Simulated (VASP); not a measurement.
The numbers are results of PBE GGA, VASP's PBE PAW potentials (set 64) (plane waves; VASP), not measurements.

VASP ran on this input.

### KPOINTS
```
kpoints
0
Gamma
  10 10 2
0 0 0
```

### INCAR
```
SYSTEM = MoSe2
PREC = Normal
ENCUT = 400
EDIFF = 1E-5
NELM = 100
ALGO = Fast
LREAL = .FALSE.
LASPH = .TRUE.
ISMEAR = 0
SIGMA = 0.05
GGA = PE
LMAXMIX = 4
LWAVE = .FALSE.
LCHARG = .FALSE.
NELMIN = 4
IBRION = 2
ISIF = 2
NSW = 20
EDIFFG = -0.03
```

**POSCAR**
```
MoSe2
1
    3.3229224368     0.0000000000     0.0000000000
   -1.6614612184     2.8777356785     0.0000000000
    0.0000000000     0.0000000000    14.7287538546
Mo Se
2 4
Direct
  0.6666670000   0.3333330000   0.7500000000
  0.3333330000   0.6666670000   0.2500000000
  0.6666670000   0.3333330000   0.3790000000
  0.3333330000   0.6666670000   0.8790000000
  0.3333330000   0.6666670000   0.6210000000
  0.6666670000   0.3333330000   0.1210000000
```

POTCAR, in this order: Mo_sv Se (PBE.64 set). Program: vasp_std.

The resulting files:

**OSZICAR**
```
...
RMM:   4    -0.396799230105E+02   -0.34862E-02   -0.63686E-02  1869   0.110E+00    0.665E-01
RMM:   5    -0.396794717818E+02    0.45123E-03   -0.20009E-02  1762   0.708E-01    0.286E-01
RMM:   6    -0.396792912103E+02    0.18057E-03   -0.60815E-03  1876   0.290E-01    0.135E-01
RMM:   7    -0.396794173193E+02   -0.12611E-03   -0.16815E-03  1857   0.125E-01    0.622E-02
RMM:   8    -0.396794441036E+02   -0.26784E-04   -0.36356E-04  1774   0.601E-02    0.140E-02
RMM:   9    -0.396794518782E+02   -0.77747E-05   -0.97229E-05  1419   0.291E-02
   2 F= -.39679452E+02 E0= -.39679452E+02  d E =-.107428E+01
       N       E                     dE             d eps       ncg     rms          rms(c)
DAV:   1    -0.398267255854E+02   -0.14728E+00   -0.38052E+01  1827   0.230E+01    0.513E+00
RMM:   2    -0.399543047122E+02   -0.12758E+00   -0.16708E+00  1737   0.503E+00    0.163E+00
RMM:   3    -0.399751623456E+02   -0.20858E-01   -0.21221E-01  1820   0.199E+00    0.106E+00
RMM:   4    -0.399772260719E+02   -0.20637E-02   -0.38143E-02  1797   0.866E-01    0.144E-01
RMM:   5    -0.399776555342E+02   -0.42946E-03   -0.11014E-02  1905   0.442E-01    0.156E-01
RMM:   6    -0.399777661596E+02   -0.11063E-03   -0.22982E-03  2061   0.170E-01    0.124E-01
RMM:   7    -0.399777570187E+02    0.91409E-05   -0.47422E-04  1570   0.803E-02    0.194E-02
RMM:   8    -0.399777631042E+02   -0.60855E-05   -0.14317E-04  1600   0.378E-02    0.595E-03
RMM:   9    -0.399777659132E+02   -0.28090E-05   -0.38594E-05  1170   0.198E-02
   3 F= -.39977766E+02 E0= -.39977766E+02  d E =-.137259E+01
       N       E                     dE             d eps       ncg     rms          rms(c)
DAV:   1    -0.399773391599E+02    0.42394E-03   -0.77456E-02  2093   0.105E+00    0.206E-01
RMM:   2    -0.399775839765E+02   -0.24482E-03   -0.32719E-03  1567   0.221E-01    0.856E-02
RMM:   3    -0.399776209851E+02   -0.37009E-04   -0.41355E-04  1547   0.867E-02    0.434E-02
RMM:   4    -0.399776223679E+02   -0.13828E-05   -0.78965E-05  1433   0.411E-02
   4 F= -.39977622E+02 E0= -.39977622E+02  d E =-.137245E+01
       N       E                     dE             d eps       ncg     rms          rms(c)
DAV:   1    -0.399776322246E+02   -0.11239E-04   -0.27035E-05  1668   0.223E-02    0.101E-02
RMM:   2    -0.399776320437E+02    0.18087E-06   -0.12665E-06   638   0.519E-03    0.525E-03
RMM:   3    -0.399776319935E+02    0.50260E-07   -0.62387E-07   492   0.421E-03    0.107E-03
RMM:   4    -0.399776320057E+02   -0.12198E-07   -0.88432E-08   249   0.313E-03
   5 F= -.39977632E+02 E0= -.39977632E+02  d E =-.963771E-05
       N       E                     dE             d eps       ncg     rms          rms(c)
DAV:   1    -0.399776542059E+02   -0.22212E-04   -0.67106E-05  1862   0.308E-02    0.620E-03
RMM:   2    -0.399776545433E+02   -0.33741E-06   -0.25514E-06   553   0.641E-03    0.250E-03
RMM:   3    -0.399776546658E+02   -0.12251E-06   -0.12346E-07   233   0.295E-03    0.127E-03
RMM:   4    -0.399776547724E+02   -0.10653E-06   -0.13418E-09   116   0.250E-03
   6 F= -.39977655E+02 E0= -.39977655E+02  d E =-.324044E-04
       N       E                     dE             d eps       ncg     rms          rms(c)
DAV:   1    -0.399776550099E+02   -0.34405E-06   -0.23487E-07  1302   0.248E-03    0.441E-04
RMM:   2    -0.399776550129E+02   -0.30614E-08    0.00000E+00    99   0.862E-04    0.289E-04
RMM:   3    -0.399776550222E+02   -0.92623E-08    0.00000E+00    70   0.869E-04    0.149E-04
RMM:   4    -0.399776550228E+02   -0.61755E-09    0.00000E+00    62   0.873E-04
   7 F= -.39977655E+02 E0= -.39977655E+02  d E =-.250460E-06
       N       E                     dE             d eps       ncg     rms          rms(c)
DAV:   1    -0.399776556992E+02   -0.67695E-06   -0.12741E-07  1148   0.141E-03    0.225E-04
RMM:   2    -0.399776557031E+02   -0.39909E-08    0.00000E+00    65   0.651E-04    0.185E-04
RMM:   3    -0.399776557085E+02   -0.53224E-08    0.00000E+00    51   0.654E-04    0.149E-04
RMM:   4    -0.399776557089E+02   -0.40200E-09    0.00000E+00    44   0.655E-04
   8 F= -.39977656E+02 E0= -.39977656E+02  d E =-.936510E-06
       N       E                     dE             d eps       ncg     rms          rms(c)
DAV:   1    -0.399776570520E+02   -0.13436E-05   -0.25376E-07  1071   0.198E-03    0.338E-04
RMM:   2    -0.399776570588E+02   -0.67566E-08    0.00000E+00    48   0.815E-04    0.238E-04
RMM:   3    -0.399776570694E+02   -0.10620E-07    0.00000E+00    37   0.849E-04    0.149E-04
RMM:   4    -0.399776570693E+02    0.13006E-09    0.00000E+00    31   0.852E-04
   9 F= -.39977657E+02 E0= -.39977657E+02  d E =-.229691E-05
       N       E                     dE             d eps       ncg     rms          rms(c)
DAV:   1    -0.399776597362E+02   -0.26668E-05   -0.10703E-06  1015   0.391E-03    0.716E-04
RMM:   2    -0.399776597503E+02   -0.14134E-07    0.00000E+00    40   0.157E-03    0.451E-04
RMM:   3    -0.399776597720E+02   -0.21723E-07    0.00000E+00    27   0.161E-03    0.149E-04
RMM:   4    -0.399776597716E+02    0.38654E-09    0.00000E+00    20   0.161E-03
  10 F= -.39977660E+02 E0= -.39977660E+02  d E =-.499927E-05
       N       E                     dE             d eps       ncg     rms          rms(c)
DAV:   1    -0.399776650401E+02   -0.52681E-05   -0.40732E-06   973   0.766E-03    0.137E-03
RMM:   2    -0.399776650925E+02   -0.52391E-07   -0.23610E-07   256   0.299E-03    0.667E-04
RMM:   3    -0.399776651160E+02   -0.23451E-07   -0.76217E-10    23   0.206E-03    0.423E-04
RMM:   4    -0.399776651520E+02   -0.36081E-07   -0.54555E-09    21   0.206E-03
  11 F= -.39977665E+02 E0= -.39977665E+02  d E =-.103797E-04
       N       E                     dE             d eps       ncg     rms          rms(c)
DAV:   1    -0.399776754623E+02   -0.10346E-04   -0.16168E-05  1197   0.151E-02    0.273E-03
RMM:   2    -0.399776756051E+02   -0.14289E-06   -0.94917E-07   475   0.431E-03    0.123E-03
RMM:   3    -0.399776756635E+02   -0.58319E-07    0.00000E+00    27   0.205E-03    0.653E-04
RMM:   4    -0.399776757233E+02   -0.59869E-07    0.00000E+00    16   0.206E-03
  12 F= -.39977676E+02 E0= -.39977676E+02  d E =-.209510E-04
       N       E                     dE             d eps       ncg     rms          rms(c)
DAV:   1    -0.399776954562E+02   -0.19793E-04   -0.63552E-05  1554   0.299E-02    0.583E-03
RMM:   2    -0.399776958001E+02   -0.34395E-06   -0.26791E-06   549   0.662E-03    0.241E-03
RMM:   3    -0.399776959215E+02   -0.12141E-06   -0.13062E-07   144   0.293E-03    0.130E-03
RMM:   4    -0.399776960353E+02   -0.11381E-06   -0.33065E-09    19   0.243E-03
  13 F= -.39977696E+02 E0= -.39977696E+02  d E =-.412630E-04
       N       E                     dE             d eps       ncg     rms          rms(c)
DAV:   1    -0.399777317819E+02   -0.35860E-04   -0.24758E-04  1568   0.592E-02    0.115E-02
RMM:   2    -0.399777328372E+02   -0.10554E-05   -0.10281E-05   665   0.127E-02    0.479E-03
RMM:   3    -0.399777331569E+02   -0.31966E-06   -0.94823E-07   371   0.533E-03    0.264E-03
RMM:   4    -0.399777334305E+02   -0.27359E-06   -0.63596E-08    87   0.338E-03
  14 F= -.39977733E+02 E0= -.39977733E+02  d E =-.786581E-04
       N       E                     dE             d eps       ncg     rms          rms(c)
DAV:   1    -0.399777898940E+02   -0.56737E-04   -0.99061E-04  1568   0.118E-01    0.231E-02
RMM:   2    -0.399777935622E+02   -0.36682E-05   -0.40893E-05  1047   0.255E-02    0.970E-03
RMM:   3    -0.399777945149E+02   -0.95270E-06   -0.51140E-06   633   0.102E-02    0.519E-03
RMM:   4    -0.399777950868E+02   -0.57184E-06   -0.63803E-07   373   0.481E-03
  15 F= -.39977795E+02 E0= -.39977795E+02  d E =-.140314E-03
```

File OUTCAR:
```
------------------------ aborting loop because EDIFF is reached ----------------------------------------
  FORCE on cell =-STRESS in cart. coord.  units (eV):
  Direction    XX          YY          ZZ          XY          YZ          ZX
  --------------------------------------------------------------------------------------
  Total       -0.2780604     -0.2780605     -0.3250498      0.0000000      0.0000000     -0.0000000
  in kB       -3.1630980     -3.1630990     -3.6976297      0.0000000      0.0000000     -0.0000000
  external PRESSURE =      -3.3412756 kB  Pullay stress =       0.0000000 kB
  volume of cell :      140.84
      direct lattice vectors                 reciprocal lattice vectors
     3.322922437  0.000000000  0.000000000     0.300939916  0.173747716  0.000000000
    -1.661461218  2.877735679  0.000000000     0.000000000  0.347495431  0.000000000
     0.000000000  0.000000000 14.728753855     0.000000000  0.000000000  0.067894406
  FREE ENERGIE OF THE ION-ELECTRON SYSTEM (eV)
  ---------------------------------------------------
  free  energy   TOTEN  =       -39.9777950868 eV

  energy  without entropy=      -39.9777950868  energy(sigma->0) =      -39.97779509

 reached required accuracy - stopping structural energy minimisation
```
(Selected blocks of OUTCAR.)

### CONTCAR
```
MoSe2
   1.00000000000000
     3.3229224367999999    0.0000000000000000    0.0000000000000000
    -1.6614612183999999    2.8777356785000001    0.0000000000000000
     0.0000000000000000    0.0000000000000000   14.7287538546000007
  Mo              Se
     2     4
Direct
     0.6666669999999968    0.3333330000000032    0.7500000000000000
     0.3333330000000032    0.6666669999999968    0.2500000000000000
     0.6666669999999968    0.3333330000000032    0.3634978489514435
     0.3333330000000032    0.6666669999999968    0.8634978489514434
     0.3333330000000032    0.6666669999999968    0.6365021510485566
     0.6666669999999968    0.3333330000000032    0.1365021510485565
```

### OUTCAR
```
 val. band max:        4.4983805269   @ k =   0.0000   0.0000   0.0000

 cond. band min:       5.8969566397   @ k =   0.2000   0.2000   0.0000


 Fermi energy:         4.8136869198

 k-point     1 :       0.0000    0.0000    0.0000
  band No.  band energies     occupation
      1     -56.3802      2.00000
      2     -56.3802      2.00000
      3     -30.5243      2.00000
      4     -30.5236      2.00000
      5     -30.3662      2.00000
      6     -30.3662      2.00000
      7     -30.3661      2.00000
      8     -30.3661      2.00000
      9      -9.7050      2.00000
     10      -9.6565      2.00000
     11      -8.7285      2.00000
     12      -8.6520      2.00000
     13      -1.0701      2.00000
     14      -0.7234      2.00000
     15       2.1522      2.00000
     16       2.3414      2.00000
     17       2.3414      2.00000
     18       2.3434      2.00000
     19       2.3434      2.00000
     20       3.2005      2.00000
     21       3.3093      2.00000
     22       3.3094      2.00000
     23       3.3156      2.00000
     24       3.3156      2.00000
     25       3.9654      2.00000
     26       4.4984      2.00000
     27       7.2721      0.00000
     28       7.2721      0.00000
     29       7.2833      0.00000
     30       7.2834      0.00000
     31       7.4938      0.00000

 k-point     2 :       0.1000    0.0000    0.0000
  band No.  band energies     occupation
      1     -56.3782      2.00000
      2     -56.3782      2.00000
      3     -30.5195      2.00000
      4     -30.5189      2.00000
      5     -30.3889      2.00000
      6     -30.3889      2.00000
      7     -30.3714      2.00000
      8     -30.3713      2.00000
      9      -9.5733      2.00000
     10      -9.5254      2.00000
     11      -8.6549      2.00000
     12      -8.5814      2.00000
     13      -0.9066      2.00000
     14      -0.5612      2.00000
     15       1.9123      2.00000
     16       1.9981      2.00000
     17       2.0031      2.00000
...
```

Without a dispersion term in the relaxation, distances and binding between the weakly bound layers, chains or molecules are unreliable, and so is what depends on them.

The compound is MoSe2 in the 2H layered structure. This run relaxes the ions in a fixed cell. Symmetry was kept, so distortions that lower it aren't found.
